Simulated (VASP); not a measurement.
Computed with PBE GGA with spin-orbit coupling, VASP's PBE PAW potentials (set 64) (plane waves; VASP).

VASP ran on this input.

### POSCAR
```
SnS
1
    2.0596512003    -5.9045815190     0.0000000000
    2.0596512003     5.9045815190     0.0000000000
    0.0000000000     0.0000000000     4.1145592318
Sn S
2 2
Direct
  0.8720507272   0.1279492728   0.7500000000
  0.1279492728   0.8720507272   0.2500000000
  0.6520885139   0.3479114861   0.7500000000
  0.3479114861   0.6520885139   0.2500000000
```

### INCAR
```
ALGO  =  Normal
EDIFF  =  1E-6
ENCUT  =  400
GGA  =  PE
GGA_COMPAT  =  F
ISMEAR  =  0
LASPH  =  T
LCHARG  =  F
LMAXMIX  =  4
LREAL  =  F
LSORBIT  =  T
LWAVE  =  T
MAGMOM  =  0 0 0 0 0 0 0 0 0 0 0 0
NELM  =  100
PREC  =  Accurate
SIGMA  =  0.05
SYSTEM  =  SnS
```

### KPOINTS
```
Automatic mesh
0
Gamma
4 4 4
0 0 0
```

POTCAR, in this order: Sn_d S (PBE.64 set). Program: vasp_ncl.

The run wrote:

OUTCAR:
```
 ion  position               nearest neighbor table
   1  0.872  0.128  0.750-   3 2.60   4 2.93   4 2.93   4 2.93   4 2.93   2 3.66   2 3.66
   2  0.128  0.872  0.250-   4 2.60   3 2.93   3 2.93   3 2.93   3 2.93   1 3.66   1 3.66
   3  0.652  0.348  0.750-   1 2.60   2 2.93   2 2.93   2 2.93   2 2.93
   4  0.348  0.652  0.250-   2 2.60   1 2.93   1 2.93   1 2.93   1 2.93
  LATTYP: Found a base centered orthorhombic cell.
 ALAT       =     4.1193024006
 B/A-ratio  =     2.8667871133
 C/A-ratio  =     0.9988485505
 Subroutine PRICEL returns:
 Original cell was already a primitive cell.
 Subroutine GETGRP returns: Found  8 space group operations
The static configuration has the point symmetry C_2h.
 The point group associated with its full space group is D_2h.
The dynamic configuration has the point symmetry C_2h.
The overall configuration has the point symmetry C_2h.
 Subroutine INISYM returns: Found  8 space group operations
 Subroutine IBZKPT returns following result:
 Found     21 irreducible k-points:

 Following reciprocal coordinates:
            Coordinates               Weight
  0.000000  0.000000  0.000000      1.000000
  0.250000  0.000000  0.000000      4.000000
  0.500000  0.000000  0.000000      2.000000
...
```

File OSZICAR:
```
       N       E                     dE             d eps       ncg     rms          rms(c)
DAV:   1     0.413531853874E+03    0.41353E+03   -0.16185E+04  2128   0.189E+03
DAV:   2     0.514423702788E+02   -0.36209E+03   -0.35226E+03  2072   0.558E+02
DAV:   3    -0.139132051737E+02   -0.65356E+02   -0.62677E+02  2424   0.199E+02
DAV:   4    -0.183059920937E+02   -0.43928E+01   -0.43264E+01  2360   0.534E+01
DAV:   5    -0.184802304943E+02   -0.17424E+00   -0.17384E+00  2568   0.108E+01    0.794E+00
DAV:   6    -0.177656367035E+02    0.71459E+00   -0.16899E+00  2752   0.835E+00    0.541E+00
DAV:   7    -0.177760151354E+02   -0.10378E-01   -0.45890E-01  2608   0.329E+00    0.253E+00
DAV:   8    -0.177757180692E+02    0.29707E-03   -0.38704E-02  2576   0.174E+00    0.655E-01
DAV:   9    -0.177756736711E+02    0.44398E-04   -0.42357E-03  2376   0.570E-01    0.226E-01
DAV:  10    -0.177757331015E+02   -0.59430E-04   -0.19025E-03  3016   0.261E-01    0.109E-01
DAV:  11    -0.177758512026E+02   -0.11810E-03   -0.42882E-04  2464   0.145E-01    0.298E-02
DAV:  12    -0.177758535038E+02   -0.23013E-05   -0.34833E-05  2376   0.458E-02    0.142E-02
DAV:  13    -0.177758533914E+02    0.11247E-06   -0.12026E-05  1968   0.171E-02    0.832E-03
DAV:  14    -0.177758536281E+02   -0.23668E-06   -0.12390E-06  1672   0.926E-03
   1 F= -.17775854E+02 E0= -.17775854E+02  d E =-.328208E-16  mag=     0.0000     0.0000    -0.0000
```

File OUTCAR:
```
------------------------ aborting loop because EDIFF is reached ----------------------------------------
  FORCE on cell =-STRESS in cart. coord.  units (eV):
  Direction    XX          YY          ZZ          XY          YZ          ZX
  --------------------------------------------------------------------------------------
  Total       -0.1373926      0.0283989     -0.0913488      0.0000000      0.0000000      0.0000000
  in kB       -2.1995708      0.4546479     -1.4624367      0.0000000      0.0000000      0.0000000
  external PRESSURE =      -1.0691199 kB  Pullay stress =       0.0000000 kB
  volume of cell :      100.08
      direct lattice vectors                 reciprocal lattice vectors
     2.059651200 -5.904581519  0.000000000     0.242759551 -0.084680006  0.000000000
     2.059651200  5.904581519  0.000000000     0.242759551  0.084680006  0.000000000
     0.000000000  0.000000000  4.114559232     0.000000000  0.000000000  0.243039398
  FREE ENERGIE OF THE ION-ELECTRON SYSTEM (eV)
  ---------------------------------------------------
  free  energy   TOTEN  =       -17.7758536281 eV

  energy  without entropy=      -17.7758536281  energy(sigma->0) =      -17.77585363

 Ion:    1  E_soc:     -0.0813277

 Ion:    2  E_soc:     -0.0813277

 Ion:    3  E_soc:     -0.0021235

 Ion:    4  E_soc:     -0.0021235
```
(Selected blocks of OUTCAR.)

The structure comes from a computed database's SnS entry (Cmcm); how it stands against other phases isn't given here. It was relaxed first.
